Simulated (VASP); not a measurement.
All values below come from PBEsol GGA, VASP's PBE PAW potentials (set 64) (plane waves; VASP).

VASP input:

### POSCAR
```
SrN2
1
   -1.8909938787     1.8909938787     3.1084727481
    1.8909938787    -1.8909938787     3.1084727481
    1.8909938787     1.8909938787    -3.1084727481
Sr N
1 2
Direct
  0.0000000000   0.0000000000   0.0000000000
  0.6004422406   0.6004422406   0.0000000000
  0.3995577594   0.3995577594   0.0000000000
```

KPOINTS:
```
Regular mesh
0
gamma
  10 10 10
```

INCAR:
```
ALGO  =  Normal
EDIFF  =  1E-6
EDIFFG  =  -0.02
ENCUT  =  520
GGA  =  PS
IBRION  =  2
ISIF  =  3
ISMEAR  =  1
LASPH  =  .True.
LCHARG  =  .False.
LMAXMIX  =  4
LREAL  =  .False.
LWAVE  =  .False.
NELM  =  100
NSW  =  60
PREC  =  Accurate
SIGMA  =  0.1
SYSTEM  =  SrN2
```

POTCAR, in this order: Sr_sv N (PBE.64 set). Program: vasp_std.

What VASP printed:

File OUTCAR:
```
 ion  position               nearest neighbor table
   1  0.000  0.000  0.000-   2 2.48   3 2.48   2 2.75   3 2.75   2 2.75   2 2.75   2 2.75   3 2.75
                             3 2.75   3 2.75
   2  0.600  0.600  0.000-   3 1.25   1 2.48   1 2.75   1 2.75   1 2.75   1 2.75
   3  0.400  0.400  0.000-   2 1.25   1 2.48   1 2.75   1 2.75   1 2.75   1 2.75
  LATTYP: Found a body centered tetragonal cell.
 ALAT       =     3.7819877574
 C/A-ratio  =     1.6438301483
 Subroutine PRICEL returns:
 Original cell was already a primitive cell.
 Subroutine GETGRP returns: Found 16 space group operations
The static configuration has the point symmetry D_4h.
The dynamic configuration has the point symmetry D_4h.
 Subroutine INISYM returns: Found 16 space group operations
 Subroutine IBZKPT returns following result:
 Found    102 irreducible k-points:

 Following reciprocal coordinates:
            Coordinates               Weight
  0.000000  0.000000  0.000000      1.000000
  0.100000 -0.000000  0.000000      8.000000
  0.200000 -0.000000  0.000000      8.000000
  0.300000  0.000000 -0.000000      8.000000
  0.400000  0.000000 -0.000000      8.000000
  0.500000  0.000000  0.000000      4.000000
  0.100000  0.100000  0.000000      8.000000
  0.200000  0.100000  0.000000     16.000000
  0.300000  0.100000 -0.000000     16.000000
  0.400000  0.100000  0.000000     16.000000
  0.500000  0.100000 -0.000000     16.000000
 -0.400000  0.100000  0.000000     16.000000
 -0.300000  0.100000  0.000000     16.000000
 -0.200000  0.100000  0.000000     16.000000
 -0.100000  0.100000  0.000000      4.000000
  0.200000  0.200000  0.000000      8.000000
  0.300000  0.200000  0.000000     16.000000
  0.400000  0.200000  0.000000     16.000000
  0.500000  0.200000 -0.000000     16.000000
 -0.400000  0.200000  0.000000     16.000000
 -0.300000  0.200000  0.000000     16.000000
 -0.200000  0.200000  0.000000      4.000000
  0.300000  0.300000 -0.000000      8.000000
  0.400000  0.300000 -0.000000     16.000000
  0.500000  0.300000 -0.000000     16.000000
 -0.400000  0.300000 -0.000000     16.000000
 -0.300000  0.300000  0.000000      4.000000
  0.400000  0.400000 -0.000000      8.000000
  0.500000  0.400000 -0.000000     16.000000
 -0.400000  0.400000  0.000000      4.000000
  0.500000  0.500000  0.000000      2.000000
  0.100000  0.100000  0.100000      8.000000
  0.200000  0.100000  0.100000     16.000000
  0.300000  0.100000  0.100000     16.000000
  0.400000  0.100000  0.100000      8.000000
 -0.100000  0.100000  0.100000      4.000000
  0.200000  0.200000  0.100000      8.000000
  0.300000  0.200000  0.100000     16.000000
  0.400000  0.200000  0.100000     16.000000
  0.500000  0.200000  0.100000     16.000000
   k-points           NKPTS =    102   k-points in BZ     NKDIM =    102   number of bands    NBANDS=     14
   number of dos      NEDOS =    301   number of ions     NIONS =      3
   total plane-waves  NPLWV =  27000
   dimension x,y,z NGX =    30 NGY =   30 NGZ =   30
   dimension x,y,z NGXF=    60 NGYF=   60 NGZF=   60
   ions per type =               1   2
   PREC   = accura    normal or accurate (medium, high low for compatibility)
   ISTART =      0    job   : 0-new  1-cont  2-samecut
   ICHARG =      2    charge: 1-file 2-atom 10-const
   ISPIN  =      1    spin polarized calculation?
   LNONCOLLINEAR =      F non collinear calculations
   LSORBIT =      F    spin-orbit coupling
   INIWAV =      1    electr: 0-lowe 1-rand  2-diag
   ENCUT  =  520.0 eV  38.22 Ry    6.18 a.u.   7.62  7.62  7.62*2*pi/ulx,y,z
   NELM   =    100;   NELMIN=  2; NELMDL= -5     # of ELM steps
   EDIFF  = 0.1E-05   stopping-criterion for ELM
...
```

OSZICAR:
```
       N       E                     dE             d eps       ncg     rms          rms(c)
DAV:   1     0.987779808850E+02    0.98778E+02   -0.11002E+04  2856   0.138E+03
DAV:   2    -0.167979137239E+02   -0.11558E+03   -0.11302E+03  3720   0.277E+02
DAV:   3    -0.218051521684E+02   -0.50072E+01   -0.49598E+01  4158   0.589E+01
DAV:   4    -0.219144967430E+02   -0.10934E+00   -0.10928E+00  4054   0.739E+00
DAV:   5    -0.219160539481E+02   -0.15572E-02   -0.15572E-02  4166   0.775E-01    0.183E+01
DAV:   6    -0.209053898612E+02    0.10107E+01   -0.36191E+00  3612   0.114E+01    0.141E+01
DAV:   7    -0.208481134407E+02    0.57276E-01   -0.29569E-01  4236   0.424E+00    0.603E+00
DAV:   8    -0.208434536074E+02    0.46598E-02   -0.40445E-02  3720   0.166E+00    0.416E-01
DAV:   9    -0.208439752892E+02   -0.52168E-03   -0.41027E-03  4178   0.480E-01    0.159E-01
DAV:  10    -0.208440679723E+02   -0.92683E-04   -0.54403E-04  3332   0.181E-01    0.420E-02
DAV:  11    -0.208440904550E+02   -0.22483E-04   -0.37719E-05  3818   0.544E-02    0.108E-02
DAV:  12    -0.208440945689E+02   -0.41139E-05   -0.55718E-06  3752   0.203E-02    0.999E-03
DAV:  13    -0.208440943074E+02    0.26158E-06   -0.43751E-07  2718   0.588E-03
   1 F= -.20844094E+02 E0= -.20844179E+02  d E =-.208441E+02
       N       E                     dE             d eps       ncg     rms          rms(c)
DAV:   1    -0.208461898530E+02   -0.20953E-02   -0.11298E-01  2868   0.283E+00    0.298E-01
DAV:   2    -0.208450278810E+02    0.11620E-02   -0.17525E-03  3930   0.363E-01    0.177E-01
DAV:   3    -0.208444767225E+02    0.55116E-03   -0.10401E-03  3390   0.252E-01    0.243E-02
DAV:   4    -0.208444738509E+02    0.28717E-05   -0.25694E-05  3852   0.435E-02    0.984E-03
DAV:   5    -0.208444737591E+02    0.91732E-07   -0.12146E-06  2612   0.111E-02
   2 F= -.20844474E+02 E0= -.20844588E+02  d E =-.379452E-03
       N       E                     dE             d eps       ncg     rms          rms(c)
DAV:   1    -0.208445077248E+02   -0.33874E-04   -0.17635E-03  2868   0.354E-01    0.371E-02
DAV:   2    -0.208444896437E+02    0.18081E-04   -0.27113E-05  3936   0.452E-02    0.219E-02
DAV:   3    -0.208444810210E+02    0.86227E-05   -0.16119E-05  3372   0.316E-02    0.298E-03
DAV:   4    -0.208444809592E+02    0.61835E-07   -0.37151E-07  1974   0.549E-03
   3 F= -.20844481E+02 E0= -.20844593E+02  d E =-.386652E-03
       N       E                     dE             d eps       ncg     rms          rms(c)
DAV:   1    -0.208439493280E+02    0.53169E-03   -0.12914E-01  2856   0.301E+00    0.226E-01
DAV:   2    -0.208437403202E+02    0.20901E-03   -0.31986E-03  3728   0.476E-01    0.109E-01
DAV:   3    -0.208435314495E+02    0.20887E-03   -0.47265E-04  4424   0.170E-01    0.525E-02
DAV:   4    -0.208435353237E+02   -0.38742E-05   -0.35804E-05  4894   0.349E-02    0.288E-02
DAV:   5    -0.208435392778E+02   -0.39541E-05   -0.11928E-05  4862   0.197E-02    0.609E-03
DAV:   6    -0.208435399839E+02   -0.70606E-06   -0.28787E-07  2082   0.488E-03
   4 F= -.20843540E+02 E0= -.20843657E+02  d E =0.940975E-03
       N       E                     dE             d eps       ncg     rms          rms(c)
DAV:   1    -0.208448027094E+02   -0.12634E-02   -0.89533E-02  2856   0.250E+00    0.189E-01
DAV:   2    -0.208446622258E+02    0.14048E-03   -0.22229E-03  3736   0.396E-01    0.913E-02
DAV:   3    -0.208445194311E+02    0.14279E-03   -0.32996E-04  4406   0.142E-01    0.444E-02
DAV:   4    -0.208445201401E+02   -0.70906E-06   -0.25791E-05  4906   0.294E-02    0.244E-02
DAV:   5    -0.208445201252E+02    0.14966E-07   -0.80958E-06  4854   0.163E-02
   5 F= -.20844520E+02 E0= -.20844634E+02  d E =-.391660E-04
```

File OUTCAR:
```
------------------------ aborting loop because EDIFF is reached ----------------------------------------
  FORCE on cell =-STRESS in cart. coord.  units (eV):
  Direction    XX          YY          ZZ          XY          YZ          ZX
  --------------------------------------------------------------------------------------
  Total       -0.0252633     -0.0252633     -0.0198905      0.0000000      0.0000000      0.0000000
  in kB       -0.9107437     -0.9107437     -0.7170551      0.0000000      0.0000000      0.0000000
  external PRESSURE =      -0.8461808 kB  Pullay stress =       0.0000000 kB
  volume of cell :       44.44
      direct lattice vectors                 reciprocal lattice vectors
    -1.888096519  1.888096519  3.116705300     0.000000000  0.264816970  0.160425819
     1.888096519 -1.888096519  3.116705300     0.264816970  0.000000000  0.160425819
     1.888096519  1.888096519 -3.116705300     0.264816970  0.264816970  0.000000000
  FREE ENERGIE OF THE ION-ELECTRON SYSTEM (eV)
  ---------------------------------------------------
  free  energy   TOTEN  =       -20.8445201252 eV

  energy  without entropy=      -20.8448616849  energy(sigma->0) =      -20.84463398

 reached required accuracy - stopping structural energy minimisation
```
(Selected blocks of OUTCAR.)

**CONTCAR**
```
SrN2
   1.00000000000000
    -1.8880965187849608    1.8880965187849608    3.1167052996929483
     1.8880965187849608   -1.8880965187849608    3.1167052996929483
     1.8880965187849608    1.8880965187849608   -3.1167052996929483
  Sr              N
     1     2
Direct
     0.0000000000000000    0.0000000000000000    0.0000000000000000
     0.6001974773369951    0.6001974773369951    0.0000000000000000
     0.3998025226630049    0.3998025226630049    0.0000000000000000
```

OUTCAR:
```
 val. band max:        4.4920716015   @ k =  -0.1000  -0.4000   0.1000

 cond. band min:       4.5074526518   @ k =  -0.2000  -0.2000   0.1000


 Fermi energy:         4.5056859324

 k-point     1 :       0.0000    0.0000    0.0000
  band No.  band energies     occupation
      1     -30.6171      2.00000
      2     -17.3576      2.00000
      3     -12.6254      2.00000
      4     -12.6254      2.00000
      5     -12.4721      2.00000
      6      -5.3773      2.00000
      7      -3.0661      2.00000
      8      -1.6544      2.00000
      9      -1.6544      2.00000
     10       3.4558      2.00000
     11       3.4558      2.00000
     12       6.5863      0.00000
     13       6.9524      0.00000
     14       9.3408      0.00000

 k-point     2 :       0.1000   -0.0000    0.0000
  band No.  band energies     occupation
      1     -30.6112      2.00000
      2     -17.3818      2.00000
      3     -12.6219      2.00000
      4     -12.6167      2.00000
      5     -12.4871      2.00000
      6      -5.5052      2.00000
      7      -2.9054      2.00000
      8      -1.7442      2.00000
      9      -1.7396      2.00000
     10       3.5034      2.00000
     11       3.5806      2.00000
     12       6.7333      0.00000
     13       7.2276      0.00000
     14       9.5651      0.00000

 k-point     3 :       0.2000   -0.0000    0.0000
  band No.  band energies     occupation
      1     -30.5956      2.00000
      2     -17.4446      2.00000
      3     -12.6125      2.00000
      4     -12.5940      2.00000
      5     -12.5261      2.00000
      6      -5.7800      2.00000
      7      -2.6409      2.00000
      8      -1.9679      2.00000
      9      -1.8432      2.00000
     10       3.6611      2.00000
     11       3.9285      2.00000
     12       7.1704      0.00000
     13       7.9707      0.00000
     14      10.1723      0.00000

 k-point     4 :       0.3000    0.0000   -0.0000
  band No.  band energies     occupation
...
```

The structure comes from a computed database's SrN2 entry (I4/mmm); how it stands against other phases isn't given here. This run relaxes it. Symmetry was kept, so distortions that lower it aren't found. The start is the result of an earlier pass.
